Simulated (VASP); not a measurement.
Calculation: r2SCAN meta-GGA, VASP's PBE PAW potentials (set 64) (plane waves; VASP). For the first row: Run with 520 eV cut-off, 6×6×6 Γ-centred mesh, Gaussian smearing of 0.050 eV, potentials Mg Si.

```csv
system,energy (eV/atom)
Mg$_{2}$Si (antifluorite),-5.8898
Mg (hcp),-4.1438
Si (diamond),-8.7736
```

The references are the elements' solids at the same level; no temperature or zero-point terms are added.

What is the formation energy per atom of Mg$_{2}$Si?

The references average (2×(-4.1438) + 1×(-8.7736))/3 = -5.6871 eV, so the formation energy is -5.8898 − (-5.6871) = -0.203 eV/atom.
